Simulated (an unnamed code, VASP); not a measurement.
**One calculation of TiSe, two programs**

The input INCAR:

```
SYSTEM = TiSe
PREC = Accurate
ENCUT = 520
EDIFF = 1E-7
ISMEAR = -1
SIGMA = 0.05
LREAL = .FALSE.
LASPH = .TRUE.
NELM = 60
ALGO = Normal
ISIF = 2
LWAVE = .FALSE.
LCHARG = .FALSE.
GGA = PS
NBANDS = 26
```

The input KPOINTS:

```
regular mesh
0
G
  7 7 5
  0 0 0
```

Contents of POSCAR:

```
TiSe
1.0
    4.1783570000      0.0000000000      0.0000000000
    0.0000000000      4.1783570000      0.0000000000
    0.0000000000      0.0000000000      5.9844230000
Se Ti
2 2
Direct
    0.0000000000      0.5000000000      0.7605560000
    0.5000000000      0.0000000000      0.2394440000
    0.0000000000      0.0000000000      0.0000000000
    0.5000000000      0.5000000000      0.0000000000
```

The input input.yaml:

```yaml
crystal:
  lattice:
    - [4.178357, 0.0, 0.0]
    - [0.0, 4.178357, 0.0]
    - [0.0, 0.0, 5.984423]
  atoms:
    - { symbol: Se, position: [0.0, 0.5, 0.760556] }
    - { symbol: Se, position: [0.5, 0.0, 0.239444] }
    - { symbol: Ti, position: [0.0, 0.0, 0.0] }
    - { symbol: Ti, position: [0.5, 0.5, 0.0] }
hamiltonian:
  xc: pbesol
  pseudopotentials: { kind: paw }
kpoints:
  mp_grid: { grid: [7, 7, 5] }
scf:
  occupations: { method: fermi_dirac, width: 0.05 }
output:
  forces: true
  stress: true
  eigenvalues: true
  write_density: true
  write_potential: true
  elf: true
  volumetric_format: npy
```

The cell comes from a database or a generator and needn't be the stable form of this composition.

Alike in both runs: task single point; functional PBEsol; k mesh 7 × 7 × 5; occupations fermi-dirac, width 0.05 eV; no spin polarisation.

|  | VASP | unnamed code |
| --- | --- | --- |
| version | VASP 6.6.1 | unnamed code |
| potentials or method | VASP PAW PBE potentials, release 64 (Se, Ti_sv) | unnamed-code PAW |
| plane-wave cutoff (eV) | 520 | 420 |
| valence electrons in the cell | 36 | 56 |

```tsv
	VASP	unnamed code	unnamed code less VASP
gap on the k mesh at the Fermi level (eV)	none	none	-
pressure (GPa)	-2.7	-2.8	-0.13
largest component of the traceless stress (GPa)	0.55	0.57	+0.021
rms of the force components (eV/Å)	0.129	0.141	+0.0114
```

Atom by atom the forces differ by 0.011 eV/Å (rms over components). A gap of «none» marks a metal or a gap that the smearing closes. The two sets of potentials don't hold the same shells in valence.

Caveats: this functional lacks dispersion, which binds the layers, so the pressure and a relaxed spacing across them are unreliable; the PAW data sets were made with another functional, which shifts forces and pressure a little (VASP); the PAW data sets come from PBE, with cores solved anew for the run's functional, which leaves a small shift of forces and pressure (unnamed code).

How long it took:

- unnamed code: 6 s of wall time on 1 thread of an Intel Xeon at 2.3 GHz, started by `dft run input.yaml --threads 1 --pin off --max-ram 3584MiB --backend cpu --events-out ev --progress --plain --runs-dir out`.

Each run was timed once on a host shared with other jobs, which can slow it. A run may also have computed things that aren't shown. The unnamed code was a development build.
